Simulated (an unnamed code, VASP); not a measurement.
## Cross-check of SnSeS (1T-SnSSe bilayer, like faces together) between VASP and the unnamed code

One calculation is typed for both programs; each brings its own data sets. How far apart do they land? The structure shown is the end of the unnamed-code relaxation below.

Calculated with the unnamed code; plane waves, with VASP 6.6.1 beside it; PBE with D3(BJ).

### Step 1. The structure

The cell holds 6 atoms: 2 Se, 2 Sn and 2 S. Its edges and angles: a = 3.749 Å, b = 3.749 Å, c = 45.196 Å, α = 90.0°, β = 90.0°, γ = 120.0°. Vacuum lies along c.

### Step 2. The unnamed code: relaxation, PBE with D3(BJ)

The unnamed code runs on its default PAW (the set named soft_2) files.

This run makes the geometry at which the two programs are then compared.

input.yaml

```yaml
crystal:
  lattice:
    - [3.785, 0.0, 0.0]
    - [-1.8925, 3.2779061533, 0.0]
    - [0.0, 0.0, 45.1957420403]
  atoms:
    - { symbol: Se, position: [0.6666666667, 0.3333333333, 0.4214998834] }
    - { symbol: Sn, position: [0.0, 0.0, 0.4470209564] }
    - { symbol: S, position: [0.3333333333, 0.6666666667, 0.4668110328] }
    - { symbol: Se, position: [0.0, 0.0, 0.5785001166] }
    - { symbol: Sn, position: [0.3333333333, 0.6666666667, 0.5529790436] }
    - { symbol: S, position: [0.6666666667, 0.3333333333, 0.5331889672] }
  periodic: [true, true, false]
kpoints:
  mp_grid: { grid: [12, 12, 1] }
hamiltonian:
  xc: pbe
  dispersion: d3bj
scf:
  occupations: { method: fermi_dirac, width: 0.05 }
  convergence: { dr2_threshold: 1.0e-09 }
relax:
  f_tol: 0.004
  max_steps: 90
  cell: {}
output:
  write_potential: true
  write_density: true
  volumetric_format: npy
```

Run with:

```bash
> dft run input.yaml --threads 4 --pin off --max-ram 6144MiB --backend cpu --events-out ev --progress --plain --runs-dir out
```

Numbers of over 12 decimals in the logs are rounded to 6 here.

Log:

```text
Warning: relax.cell: scf.convergence.dr2_threshold = 1e-9 eV is looser than the 2.05293565833e-10 eV advised for a relaxation that steers and ends on the stress (1e-10 eV for each atom of the cell: 6, times the square of relax.cell.stress_2d_tol = 0.05 N/m over 17.1 Å (the atoms' height at the walk's start and 5 Å past either face), 2.925e-2 GPa, over a crystal's default 0.05). What an SCF threshold leaves in a stress goes as its square root, and in the free energy as the threshold itself, and one threshold admits the most on a small cell: [figures from the program's tests cut] Set scf.convergence.dr2_threshold to 2.05293565833e-10 eV or tighter. [rest of the remark cut]
Engine: dft, x86_64-unknown-linux-gnu
Pseudopotentials: kind: paw
Pseudopotential: Se, paw, valence charge 16, recommended cutoff 420 eV (normal), Se.paw
Pseudopotential: Sn, paw, valence charge 14, recommended cutoff 420 eV (normal), Sn.paw
Pseudopotential: S, paw, valence charge 6, recommended cutoff 420 eV (normal), S.paw
Functional definition: PBE
  parameter kappa = 0.804
  parameter beta = 0.066725
  exchange = pbe_x(kappa = kappa, mu = beta*pi^2/3)
  correlation = pbe_c(beta = beta)
Crystal: 6 atoms, lattice volume = 560.738 Å³
Basis set: ecut = 420 eV, 10987 PW (Γ), exchange–correlation on 54×54×640 points (8 copies of the dense FFT grid, shifted against one another)
Bands: 44, of which v1, the nominal top of the filled ones, is band 36 counted from 1 (35 counted from 0)
Symmetry: 6 space group operations
Space group: P3m1 (ITA 156), of the structure as read, at distance tolerance 8.2e-5 Å
k-points: 19 of 144 (time reversal used)
Non-local potential: Se, projectors of the file, l = 0: 2, l = 1: 2, l = 2: 3, l = 3: 1
Non-local potential: Sn, projectors of the file, l = 0: 2, l = 1: 2, l = 2: 2, l = 3: 2
Non-local potential: S, projectors of the file, l = 0: 2, l = 1: 2, l = 2: 2
PAW form: soft (Blöchl's): semilocal exchange-correlation on the pseudo side does not see the compensation charge
PAW one-centre angular grid: Se, 590 points (default); XC on 64 Gauss nodes
PAW one-centre angular grid: Sn, 590 points (default); XC on 64 Gauss nodes
PAW one-centre angular grid: S, 110 points (default); XC on 64 Gauss nodes
Initial density: superposition of atomic densities (neutral atoms: chi_scale 0, normalization atom), corrected by the library's trained network
Initial wavefunctions: pseudopotential atomic-orbital guess
Functional: x = pbe(κ = 0.804, μ = 0.219515), c = pbe(β = 0.066725)
SCF iter   1: F=—  HF=-24789.266421 eV  |F-HF|=—  |Δ(HF+E_count)|=         —  Δρ=2.29e-3  dr2=4.81e-2  ethr=1.77e-3  ⟨swp⟩=16.9  Hψ=5948  notcnv=0  defer=18
preconditioner: auto → Resta (q_TF=auto, 1.938 Å⁻¹)  ε∞=1.5  [insulator: Δε(μ)=1.128 eV  Ē_g=16.736 eV  σ=0.050 eV  W_gap=1.00  n_scr=56 (ndim 8)  ℏωp=11.3 eV  f_vac=0.760  D(μ)=0.00/eV (n_scr^D=0)  ε∞_Penn≈1.5  vacuum switching on, ρ_ref=2.0e-2 e/Å³]
SCF iter   2: F=—  HF=-24789.251184 eV  |F-HF|=—  |Δ(HF+E_count)|=   1.52e-2  Δρ=6.81e-4  dr2=6.01e-3  ethr=6.68e-5  ⟨swp⟩=3.8  Hψ=2008  notcnv=0  defer=58
SCF iter   3: F=—  HF=-24789.251730 eV  |F-HF|=—  |Δ(HF+E_count)|=   5.45e-4  Δρ=4.76e-4  dr2=8.66e-3  ethr=8.35e-6  ⟨swp⟩=3.9  Hψ=2004  notcnv=0  defer=58
SCF iter   4: F=—  HF=-24789.250559 eV  |F-HF|=—  |Δ(HF+E_count)|=   1.17e-3  Δρ=2.24e-4  dr2=2.72e-4  ethr=8.35e-6  ⟨swp⟩=2.7  Hψ=1099  notcnv=0  defer=58
SCF iter   5: F=—  HF=-24789.250734 eV  |F-HF|=—  |Δ(HF+E_count)|=   1.75e-4  Δρ=7.73e-5  dr2=1.11e-4  ethr=3.78e-7  ⟨swp⟩=3.2  Hψ=1621  notcnv=0  defer=58
SCF iter   6: F=—  HF=-24789.250726 eV  |F-HF|=—  |Δ(HF+E_count)|=   7.87e-6  Δρ=4.08e-5  dr2=2.22e-5  ethr=1.54e-7  ⟨swp⟩=3.0  Hψ=1239  notcnv=0  defer=58
SCF iter   7: F=—  HF=-24789.250599 eV  |F-HF|=—  |Δ(HF+E_count)|=   1.27e-4  Δρ=1.75e-5  dr2=1.49e-6  ethr=3.08e-8  ⟨swp⟩=2.9  Hψ=1364  notcnv=0  defer=58
SCF iter   8: F=—  HF=-24789.250652 eV  |F-HF|=—  |Δ(HF+E_count)|=   5.35e-5  Δρ=5.30e-6  dr2=1.78e-7  ethr=2.07e-9  ⟨swp⟩=3.3  Hψ=1732  notcnv=0  defer=58
SCF iter   9: F=—  HF=-24789.250652 eV  |F-HF|=—  |Δ(HF+E_count)|=   1.27e-7  Δρ=1.53e-6  dr2=1.86e-8  ethr=2.47e-10  ⟨swp⟩=3.2  Hψ=1468  notcnv=0  defer=58
SCF iter  10: F=—  HF=-24789.250652 eV  |F-HF|=—  |Δ(HF+E_count)|=   1.05e-8  Δρ=4.97e-7  dr2=1.47e-9  ethr=2.58e-11  ⟨swp⟩=3.4  Hψ=1723  notcnv=0  defer=58
[...]
SCF iter   8: F=-24794.452491 eV  HF=-24794.452491 eV  |F-HF|=3.49e-10  |Δ(HF+E_count)|=  7.28e-12  Δρ=8.27e-8  dr2=3.64e-11  ethr=1.39e-12  ⟨swp⟩=9.0  Hψ=4564  notcnv=0
SCF 10 converged in 8 iterations: F = -24794.452491 eV  dr2 = 3.64e-11
relax step  10: F+E_penalty+E_count = -24794.45249064 eV  Δ(F+E_penalty+E_count) = -3.433e-5 eV  max|allowed force component| = 4.171e-4 eV/Å  Δτ_max = 0.0012 Å  P = -0.007 N/m  Ω = 550.204 Å³  energy of the carried Pulay correction = +1.959e-5 eV  fix = [c, alpha, beta]  reactions: c -0.000 N/m  (8 SCF iters, accepted)
iter 1 solved again at ethr=6.75e-7 eV; its pass at ethr=3.10e-3 eV (dr2=4.86e-4 eV) is discarded
SCF iter   1: F=—  HF=-24794.452392 eV  |F-HF|=—  |Δ(HF+E_count)|=         —  Δρ=1.25e-6  dr2=1.10e-8  ethr=6.75e-7  ⟨swp⟩=5.5  Hψ=8376  notcnv=0
eigensolver tolerance schedule: the retry pair's looser diagonalisation over-reported the residual by 44330.28 of it (diagonalisation noise at an unbounded share of the residual, at the tolerance the schedule requests for it); recorded, not acted on — ethr = c·dr2/N_el stays at c = 1.0e-1
SCF iter   2: F=—  HF=-24794.452471 eV  |F-HF|=—  |Δ(HF+E_count)|=   7.92e-5  Δρ=9.88e-7  dr2=1.48e-8  ethr=1.52e-11  ⟨swp⟩=6.3  Hψ=3310  notcnv=0
SCF iter   3: F=—  HF=-24794.452471 eV  |F-HF|=—  |Δ(HF+E_count)|=   3.53e-9  Δρ=5.50e-7  dr2=3.10e-9  ethr=1.52e-11  ⟨swp⟩=2.3  Hψ=1077  notcnv=0
SCF iter   4: F=—  HF=-24794.452471 eV  |F-HF|=—  |Δ(HF+E_count)|=  1.35e-10  Δρ=4.43e-7  dr2=1.69e-9  ethr=4.30e-12  ⟨swp⟩=2.6  Hψ=1237  notcnv=0
SCF iter   5: F=-24794.452471 eV  HF=-24794.452471 eV  |F-HF|=3.97e-10  |Δ(HF+E_count)|=  3.67e-10  Δρ=2.84e-7  dr2=4.70e-10  ethr=1.39e-12  ⟨swp⟩=14.7  Hψ=6119  notcnv=0
SCF 11 converged in 5 iterations: F = -24794.452471 eV  dr2 = 4.70e-10
relax step  11: F+E_penalty+E_count = -24794.45247132 eV  Δ(F+E_penalty+E_count) = +1.932e-5 eV  max|allowed force component| = 4.188e-4 eV/Å  Δτ_max = 0.0000 Å  P = -0.007 N/m  Ω = 550.204 Å³  fix = [c, alpha, beta]  reactions: c -0.000 N/m  stress off target by 7.41e-3 N/m on what of the cell is left free  SCF on the basis re-selected at this cell (its energy is not comparable with the rows above)  (5 SCF iters)
basis re-selected at this cell: Δ(F+E_penalty+E_count) = +1.932e-5 eV, ΔP = +0.000 N/m vs the last step (what re-selecting the basis moved, of the pressure what is left beyond the Pulay correction that the steps carried, after the strain that the cell walked since its last selection, with what the two solves' SCF thresholds leave and, on support functions, any second-order correction that the steps lacked; it is no m [...]
WARN: The output density's exchange-correlation potential varies sharply where the density is thin. Do not read a vacuum level from v_tot or v_xc, or from such a field of the output density. On a cell that repeats whose density bears no net charge and no dipole along the vacuum's axis use v_es (v_loc + v_h of the components); under efield.dipole_correction with no amplitude use v_es + v_field, which holds any externa [...]
SCF converged after 5 iterations
Free energy (F): -24794.452471 eV
Harris-Foulkes:  -24794.452471 eV  (|F-HF|=3.97e-10)
Internal energy: -24794.452448 eV  (E = F + TS)
E sigma→0 (E₀):  -24794.452460 eV
Entropy (-TS):   -0.000023 eV (-0.004 meV/atom)
Fermi energy:    -5.530133 eV
--- Per-component energies (eV) ---
  E_band       = -1948.347937
  E_kinetic    = 824.249155
  E_local      = -286382.754924  (includes V_loc(G=0)·N_el)
  E_nonlocal   = -1195.651338
  E_hartree    = 142832.227918
  E_xc         = -1163.978306
  E_vxc        = -559.282340  (∫ρ·V_xc dr)
  E_paw        = -13306.680847  (= ΣΔE_a)
  E_vpaw       = -299.359974  (= ΣTr[D̂ρ^β])
  E_aug_tail   = -0.001201  (compensation charges beyond the density's cutoff)
  E_ewald      = 133599.873661
  E_disp       = -1.736566  (pairwise vdW)
  E_smearing   = -0.000023  (= −TS)
  E_closure    = -0.000000  (closes the sum)
  Σ components = -24794.452471   (vs F -24794.452471, Δ=0.00e0)
--- Forces (eV/Å), atoms counted from 1 ---
  atom   1  Se     0.00000000    -0.00000000    -0.00009413
  atom   2  Sn     0.00000000    -0.00000000     0.00041891
  atom   3  S      0.00000000     0.00000000    -0.00041168
  atom   4  Se     0.00000000    -0.00000000     0.00006459
  atom   5  Sn     0.00000000     0.00000000    -0.00030083
  atom   6  S      0.00000000     0.00000000     0.00032378
  max |Σ_I F_I| component: 6.49e-7 eV/Å
--- 2D stress c σ (N/m, compression-positive) ---
       -0.007408       0.000000      -0.000000
        0.000000      -0.007408       0.000000
       -0.000000       0.000000      -0.000000
  P = ½ c Tr σ = -0.0074 N/m
--- Band table (eV; the first three rows and the last of 19) ---
  k-point 0: bands = [... 32 lower, -6.0211, -6.0211, -5.9757, -5.9757, -4.4756, -3.7890, -2.7559, -2.6373, ... 4 higher]
  k-point 1: bands = [... 32 lower, -6.4489, -6.3893, -6.0401, -5.9876, -4.0656, -3.6393, -2.3220, -2.2125, ... 4 higher]
  k-point 2: bands = [... 32 lower, -7.1945, -6.4778, -6.1259, -6.0424, -3.7263, -3.6197, -1.9820, -1.7988, ... 4 higher]
  k-point 18: bands = [... 32 lower, -7.2871, -7.0725, -6.9247, -6.6555, -4.0137, -3.9787, -0.8681, -0.5991, ... 4 higher]
  the weakly bound empty levels are not read free of the cell's end (no_gap_told)
--- Relaxed structure (9 steps of the walk, 9 accepted, 2 SCFs on fresh bases) ---
  F+E_penalty+E_count = -24794.45247132 eV   max|allowed force component| = 4.188e-4 eV/Å   (the final SCF, on the basis selected at the relaxed cell)
  cell:  # Å, volume = 550.2037 Å³
    - [3.749278, 0, 0]
    - [-1.874639, 3.246970, 0]
    - [0, 0, 45.1957420403]
  atoms:
    - { symbol: Se, position: [0.666667, 0.333333, 0.400924] }
    - { symbol: Sn, position: [-1.57232677119803e-17, 0, 0.436750] }
    - { symbol: S, position: [0.333333, 0.666667, 0.469028] }
    - { symbol: Se, position: [3.146983281840072e-17, 0, 0.599058] }
    - { symbol: Sn, position: [0.333333, 0.666667, 0.563272] }
    - { symbol: S, position: [0.666667, 0.333333, 0.530968] }
```

Wall time 81 s (4 threads of Intel Xeon Platinum 8559C (Emerald Rapids), shared host); peak memory 1.3 GiB.

### Step 3. VASP: single point, PBE with D3(BJ)

The same cell, functional, mesh and smearing now go to VASP, with its own data sets.

Lines of VASP's logs that name or quote its potential files are left out.

INCAR

```
SYSTEM = SnSeS
PREC = Accurate
ENCUT = 400
EDIFF = 1E-06
NELM = 120
ISMEAR = -1
SIGMA = 0.05
LREAL = .FALSE.
ALGO = Normal
GGA = PE
IVDW = 12
NBANDS = 32
LORBIT = 11
LWAVE = .FALSE.
LCHARG = .FALSE.
ISIF = 2
LDIPOL = .TRUE.
IDIPOL = 3
DIPOL = 0.5 0.5 0.5
LVHAR = .TRUE.
LASPH = .TRUE.
GGA_COMPAT = .FALSE.
EFERMI = MIDGAP
NELMDL = -8
KPAR = 2
```

POSCAR

```
SnSeS
1.0
    3.7492781679      0.0000000000      0.0000000000
   -1.8746390840      3.2469701393      0.0000000000
    0.0000000000      0.0000000000     45.1957420403
Se Sn S
2 2 2
Direct
    0.6666666667      0.3333333333      0.4009244627
    0.0000000000      1.0000000000      0.5990582273
    0.0000000000      1.0000000000      0.4367495107
    0.3333333334      0.6666666666      0.5632721675
    0.3333333334      0.6666666666      0.4690278897
    0.6666666667      0.3333333333      0.5309677421
```

KPOINTS

```
Automatic mesh
0
Gamma
12 12 1
0 0 0
```

The projector-augmented-wave data sets are Se, Sn_d and S (PBE family, release 64).

Run with:

```bash
> mpirun -np 2 vasp_std
```

Log:

```text
[banner, memory and clock lines left out]
running    2 mpi-ranks, on    1 nodes
 distrk:  each k-point on    1 cores,    2 groups
 distr:  one band on    1 cores,    1 groups

 POSCAR found type information on POSCAR SeSnS
 POSCAR found :  3 types and       6 ions
 LDA part: xc-table for (Slater+PW92), standard interpolation
 POSCAR, INCAR and KPOINTS ok, starting setup
 FFT: planning ... GRIDC
 FFT: planning ... GRID_SOFT
 FFT: planning ... GRID
 WAVECAR not read
 entering main loop
       N       E                     dE             d eps       ncg     rms          rms(c)
DAV:   1     0.378299533855E+03    0.37830E+03   -0.19517E+04  1536   0.108E+03
DAV:   2     0.239313776333E+02   -0.35437E+03   -0.34963E+03  1624   0.262E+02
DAV:   3    -0.236542917604E+02   -0.47586E+02   -0.47155E+02  1416   0.117E+02
DAV:   4    -0.256539248743E+02   -0.19996E+01   -0.19898E+01  1616   0.277E+01
DAV:   5    -0.257142863718E+02   -0.60361E-01   -0.60336E-01  1656   0.453E+00
DAV:   6    -0.257168612140E+02   -0.25748E-02   -0.25747E-02  1824   0.855E-01
DAV:   7    -0.257168997343E+02   -0.38520E-04   -0.38519E-04  1792   0.108E-01
DAV:   8    -0.257169005185E+02   -0.78425E-06   -0.78430E-06  1640   0.164E-02    0.962E+00
DAV:   9    -0.249627707784E+02    0.75413E+00   -0.15618E+00  1688   0.114E+01    0.664E+00
DAV:  10    -0.249465155601E+02    0.16255E-01   -0.81994E-01  1624   0.493E+00    0.125E+00
DAV:  11    -0.249256207618E+02    0.20895E-01   -0.10946E-01  1600   0.286E+00    0.622E-01
DAV:  12    -0.249261738658E+02   -0.55310E-03   -0.12452E-02  1688   0.531E-01    0.173E-01
DAV:  13    -0.249261030295E+02    0.70836E-04   -0.16160E-03  1728   0.368E-01    0.864E-02
DAV:  14    -0.249261639549E+02   -0.60925E-04   -0.43516E-04  1664   0.113E-01    0.334E-02
[...]
DAV:  20    -0.249263450692E+02   -0.42462E-04   -0.44591E-06  1160   0.513E-03    0.343E-03
DAV:  21    -0.249263562433E+02   -0.11174E-04   -0.19935E-07  1064   0.293E-03    0.195E-03
DAV:  22    -0.249263710578E+02   -0.14814E-04   -0.45084E-07  1024   0.212E-03    0.160E-03
DAV:  23    -0.249263759055E+02   -0.48477E-05   -0.58543E-08  1048   0.125E-03    0.112E-03
DAV:  24    -0.249263806206E+02   -0.47152E-05   -0.67410E-08   944   0.100E-03    0.532E-04
DAV:  25    -0.249263830490E+02   -0.24284E-05   -0.56823E-08   992   0.817E-04    0.291E-04
DAV:  26    -0.249263844396E+02   -0.13906E-05   -0.21736E-08   944   0.615E-04    0.316E-04
DAV:  27    -0.249263848043E+02   -0.36478E-06   -0.53192E-09   952   0.310E-04
   1 F= -.26662989E+02 E0= -.26662977E+02  d E =-.237164E-04
```

(Continued in part 2 of 2.)

[Lines on the potential files, build, host, timing and source positions are cut from VASP's logs without a mark.]

[Logs are printed without paths, hosts, clocks, repeated set-up lines and the standing remarks that a program may print on its own settings, such as how far it seeks lower states.]

[Hosts, paths, dates, database ids (printed as entryN), source tags and the programs' standing remarks are cut or masked in the printed files.]

[VASP runs that did not converge can be left out without a line of their own.]
